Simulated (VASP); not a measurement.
Here is the system:

```
CELL_PARAMETERS angstrom
      0.00000     3.75740     3.75740
      3.75740     0.00000     3.75740
      3.75740     3.75740     0.00000
ATOMIC_POSITIONS crystal
  K  0.25000 0.25000 0.25000
  K  0.75000 0.75000 0.75000
  S  0.00000 0.00000 0.00000
```

These are optB86b-vdW, VASP's PBE PAW potentials (set 64) (plane waves; VASP 6.6.1) values and carry that method's errors. Settings: 520 eV cut-off, 5×5×5 Γ-centred mesh, Gaussian smearing of 0.050 eV, potentials K_sv S.

Q: Give the stress tensor in GPa (positive for a compressed cell).

A: 
```
-1.09   0.00   0.00
 0.00  -1.09   0.00
 0.00   0.00  -1.09
```
The pressure is its mean diagonal, -1.09 GPa.

The compound is K2S in the antifluorite structure. This cell is one point of a volume scan, at 1.06 of the reference volume.
